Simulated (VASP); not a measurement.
A VASP 6.6.1 single-point calculation on CdPbO₃

INCAR

```
EDIFF = 1E-7
PREC = Accurate
GGA = PS
LWAVE = .FALSE.
IBRION = -1
SIGMA = 0.02
NBANDS = 30
LASPH = .TRUE.
ISMEAR = -1
NSW = 0
NELM = 54
LCHARG = .FALSE.
ISIF = 2
ENCUT = 520
LREAL = .FALSE.
```

KPOINTS

```
KPOINTS created by Atomic Simulation Environment
0
Gamma
1 1 1
0 0 0
```

POSCAR

```
Cd Pb O
 1.0000000000000000
     4.1717965057622699    0.0000000000000000    0.0000000000000000
     0.0000000000000000    4.1717965057622699    0.0000000000000000
     0.0000000000000000    0.0000000000000000    4.1717965057622699
 Cd  Pb  O
   1   1   3
Cartesian
  0.0000000000000000 -0.0000000000000000 -0.0000000000000000
  2.0858982528811350  2.0858982528811350  2.0858982528811350
  2.0858982528811350  2.0858982528811350  0.0000000000000000
  2.0858982528811350  0.0000000000000000  2.0858982528811350
  0.0000000000000000  2.0858982528811350  2.0858982528811350
```

The recommended PBE PAW datasets give the neutral cell 44 valence electrons.

Command

```
mpirun -np 1 vasp_std
```

OSZICAR

```
N       E                     dE             d eps       ncg     rms          rms(c)
DAV:   1     0.471406731695E+03    0.47141E+03   -0.23578E+04    60   0.165E+03
DAV:   2     0.177556757021E+02   -0.45365E+03   -0.42852E+03    66   0.434E+02
DAV:   3    -0.265572371840E+02   -0.44313E+02   -0.43592E+02    72   0.149E+02
DAV:   4    -0.281499591994E+02   -0.15927E+01   -0.15899E+01    60   0.291E+01
DAV:   5    -0.281975034643E+02   -0.47544E-01   -0.47537E-01    80   0.526E+00    0.150E+01
DAV:   6    -0.209463081221E+02    0.72512E+01   -0.48457E+01    74   0.464E+01    0.745E+00
DAV:   7    -0.198376031662E+02    0.11087E+01   -0.76121E+00    66   0.213E+01    0.408E+00
DAV:   8    -0.198234288752E+02    0.14174E-01   -0.23124E+00    66   0.612E+00    0.396E+00
DAV:   9    -0.197521356127E+02    0.71293E-01   -0.25205E+00    72   0.393E+00    0.199E+00
DAV:  10    -0.197167905943E+02    0.35345E-01   -0.17749E-01    74   0.220E+00    0.127E+00
DAV:  11    -0.197026855433E+02    0.14105E-01   -0.94755E-02    66   0.755E-01    0.108E+00
DAV:  12    -0.196835567530E+02    0.19129E-01   -0.19821E-02    66   0.143E+00    0.435E-01
DAV:  13    -0.196834408064E+02    0.11595E-03   -0.42873E-03    66   0.349E-01    0.357E-01
DAV:  14    -0.196828144683E+02    0.62634E-03   -0.66100E-04    80   0.140E-01    0.926E-02
DAV:  15    -0.196828741267E+02   -0.59658E-04   -0.85582E-04    74   0.199E-01    0.109E-01
DAV:  16    -0.196828258263E+02    0.48300E-04   -0.73702E-05    66   0.750E-02    0.193E-02
DAV:  17    -0.196828271933E+02   -0.13671E-05   -0.39256E-06    60   0.166E-02    0.101E-02
DAV:  18    -0.196828266722E+02    0.52110E-06   -0.17845E-06    58   0.497E-03    0.422E-03
DAV:  19    -0.196828266116E+02    0.60676E-07   -0.11669E-07    44   0.517E-03
   1 F= -.19682827E+02 E0= -.19635891E+02  d E =-.938720E-01
```

Standard output (part)

```
POSCAR found type information on POSCAR CdPbO
 POSCAR found :  3 types and       5 ions
 LDA part: xc-table for (Slater+PW92), standard interpolation
 POSCAR, INCAR and KPOINTS ok, starting setup
 WAVECAR not read
 entering main loop
```

From OUTCAR

```
k-points           NKPTS =      1   k-points in BZ     NKDIM =      1   number of bands    NBANDS=     30

   NELECT =      44.0000    total number of electrons

   dimension x,y,z NGX =    32 NGY =   32 NGZ =   32
   dimension x,y,z NGXF=    64 NGYF=   64 NGZF=   64

  energy-cutoff  :      520.00
  volume of cell :       72.61
      direct lattice vectors                 reciprocal lattice vectors
     4.171796506  0.000000000  0.000000000     0.239704885  0.000000000  0.000000000
     0.000000000  4.171796506  0.000000000     0.000000000  0.239704885  0.000000000
     0.000000000  0.000000000  4.171796506     0.000000000  0.000000000  0.239704885

 k-points in reciprocal lattice and weights: KPOINTS created by Atomic Simulation Env
   0.00000000  0.00000000  0.00000000       1.000

 E-fermi :   1.9009

 k-point     1 :       0.0000    0.0000    0.0000
  band No.  band energies     occupation
      1     -14.9707      2.00000
      2     -14.8791      2.00000
      3     -14.8791      2.00000
      4     -11.6673      2.00000
      5     -11.6673      2.00000
      6     -11.6673      2.00000
      7      -9.1260      2.00000
      8      -9.1260      2.00000
      9      -4.6352      2.00000
     10      -4.6352      2.00000
     11      -4.5766      2.00000
     12      -4.5766      2.00000
     13      -4.5766      2.00000
     14      -1.6344      2.00000
     15      -1.6344      2.00000
     16      -1.6344      2.00000
     17       1.8104      1.97856
     18       1.8104      1.97856
     19       1.8104      1.97856
     20       1.8640      1.72753
     21       1.8817      1.44560
     22       1.8817      1.44560
     23       1.8817      1.44560
     24       2.9021      0.00000
     25      11.9689      0.00000
     26      11.9689      0.00000
     27      11.9689      0.00000
     28      13.2984      0.00000
     29      13.2984      0.00000
     30      16.6389      0.00000

  Total        4.4734735      4.4734735      4.4734735      0.0000000      0.0000000      0.0000000
  in kB       98.7156715     98.7156715     98.7156715      0.0000000      0.0000000      0.0000000
  external PRESSURE =      98.7156715 kB  Pullay stress =       0.0000000 kB

 POSITION                                       TOTAL-FORCE (eV/Angst)
 -----------------------------------------------------------------------------------
      0.00000      0.00000      0.00000         0.000000      0.000000      0.000000
      2.08590      2.08590      2.08590         0.000000      0.000000      0.000000
      2.08590      2.08590      0.00000         0.000000      0.000000      0.000000
      2.08590      0.00000      2.08590         0.000000      0.000000      0.000000
      0.00000      2.08590      2.08590         0.000000      0.000000      0.000000
 -----------------------------------------------------------------------------------
    total drift:                                0.000000     -0.000000     -0.000000

  FREE ENERGIE OF THE ION-ELECTRON SYSTEM (eV)
  ---------------------------------------------------
  free  energy   TOTEN  =       -19.6828266116 eV

  energy  without entropy=      -19.5889545899  energy(sigma->0) =      -19.63589060
```

It converged. Results: gap between bands v and c on the k mesh 0.00 eV; least direct gap on the k mesh 0.00 eV; pressure 9.9 GPa. Band v is the last that the valence electrons fill when counted band by band, and c is the next.

These settings aren't sound, so the numbers aren't properties of the crystal.

The fault: one k point for a small cell.

On sound settings PBEsol gives a gap of -1.17 eV on its mesh and a pressure of 0.6 GPa for the intended cell. This run's energy (σ→0) differs from it by 698 meV an atom.

The run took about 10 s on one core of a shared host (Intel Xeon Platinum 8488C) and held 0.17 GiB at most.
